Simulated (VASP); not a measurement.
These are PBE GGA, VASP's PBE PAW potentials (set 64) (plane waves; VASP) values and carry that method's errors.

VASP ran on this input.

POSCAR:
```
Hf(001) slab
3.2008950
  1.0000000609   0.0000000000   0.0000000000
 -0.5000000304   0.8660254445   0.0000000000
  0.0000000000   0.0000000000   9.4349672651
Hf
6
direct
  0.6666670000   0.3333330000   0.3716798638
  0.3333330000   0.6666670000   0.2934617553
  0.6666670000   0.3333330000   0.5412096755
  0.3333330000   0.6666670000   0.4587903245
  0.6666670000   0.3333330000   0.7065382447
  0.3333330000   0.6666670000   0.6283201362
```

**INCAR**
```
LASPH=T
GGA=PE
PREC=Normal
LORBIT=11
ENCUT=400
EDIFF=1E-6   ! SCF stop (eV)
SIGMA=0.1   ! width (eV)
NELMIN=4
LDIPOL=T
LVHAR=T
SYSTEM=Hf(001) slab
DIPOL=0.5 0.5 0.5
IDIPOL=3
LCHARG=F
LWAVE=F
NELM=100
ALGO=Normal   ! blocked Davidson
LMAXMIX=6   ! l cut-off of mixed one-centre charges
ISMEAR=1
LREAL=F
```

File KPOINTS:
```
K-points
0
gamma
  10 10 1
```

POTCAR, in this order: Hf_pv (PBE.64 set). Program: vasp_std. Read from the step before: WAVECAR.

The resulting files:

File OSZICAR:
```
       N       E                     dE             d eps       ncg     rms          rms(c)
DAV:   1    -0.576593764293E+02   -0.57659E+02   -0.33459E-02  1476   0.675E-01    0.170E+00
DAV:   2    -0.578680734925E+02   -0.20870E+00   -0.14461E+00  1560   0.462E+00    0.973E+00
DAV:   3    -0.576517948993E+02    0.21628E+00   -0.78929E-01  1568   0.262E+00    0.990E-01
DAV:   4    -0.576521796557E+02   -0.38476E-03   -0.19291E-02  1360   0.394E-01    0.509E-01
DAV:   5    -0.576523262280E+02   -0.14657E-03   -0.13028E-03  1392   0.104E-01    0.423E-01
DAV:   6    -0.576520083003E+02    0.31793E-03   -0.10338E-03  1488   0.979E-02    0.157E-01
DAV:   7    -0.576519928505E+02    0.15450E-04   -0.71760E-05  1348   0.310E-02    0.100E-01
DAV:   8    -0.576519820260E+02    0.10825E-04   -0.25772E-05  1208   0.178E-02    0.543E-02
DAV:   9    -0.576519790434E+02    0.29826E-05   -0.86828E-06  1124   0.116E-02    0.277E-02
DAV:  10    -0.576519783652E+02    0.67819E-06   -0.33990E-06   960   0.789E-03
   1 F= -.57651978E+02 E0= -.57653116E+02  d E =0.341199E-02
```

OUTCAR:
```
------------------------ aborting loop because EDIFF is reached ----------------------------------------
  FORCE on cell =-STRESS in cart. coord.  units (eV):
  Direction    XX          YY          ZZ          XY          YZ          ZX
  --------------------------------------------------------------------------------------
  Total       -1.1647383     -1.1647382     -0.6513248      0.0000000      0.0000000     -0.0000000
  in kB       -6.9639167     -6.9639165     -3.8942410      0.0000000      0.0000000     -0.0000000
  external PRESSURE =      -5.9406914 kB  Pullay stress =       0.0000000 kB
  volume of cell :      267.97
      direct lattice vectors                 reciprocal lattice vectors
     3.200895195  0.000000000  0.000000000     0.312412603  0.180371503  0.000000000
    -1.600447597  2.772056515  0.000000000     0.000000000  0.360743006  0.000000000
     0.000000000  0.000000000 30.200339544     0.000000000  0.000000000  0.033112210
 POSITION                                       TOTAL-FORCE (eV/Angst)
 -----------------------------------------------------------------------------------
      1.60045      0.92402     11.22486        -0.000000     -0.000000      0.028071
     -0.00000      1.84804      8.86264        -0.000000      0.000000      0.023903
      1.60045      0.92402     16.34472        -0.000000      0.000000     -0.019940
     -0.00000      1.84804     13.85562         0.000000     -0.000000      0.019940
      1.60045      0.92402     21.33769         0.000000     -0.000000     -0.023903
     -0.00000      1.84804     18.97548         0.000000      0.000000     -0.028071
 -----------------------------------------------------------------------------------
    total drift:                                0.000000      0.000000      0.000000
  FREE ENERGIE OF THE ION-ELECTRON SYSTEM (eV)
  ---------------------------------------------------
  free  energy   TOTEN  =       -57.6519783652 eV

  energy  without entropy=      -57.6553903590  energy(sigma->0) =      -57.65311570

 total charge

# of ion       s       p       d       tot
------------------------------------------
    1        0.398   6.399   1.561   8.358
    2        0.422   6.272   1.537   8.231
    3        0.393   6.380   1.529   8.302
    4        0.393   6.380   1.529   8.302
    5        0.422   6.272   1.537   8.231
    6        0.398   6.399   1.561   8.358
--------------------------------------------------
tot          2.426  38.100   9.255  49.781
```
(Selected blocks of OUTCAR.)

The cell is a thin slab with vacuum, built from Hf (hcp): (001) face.
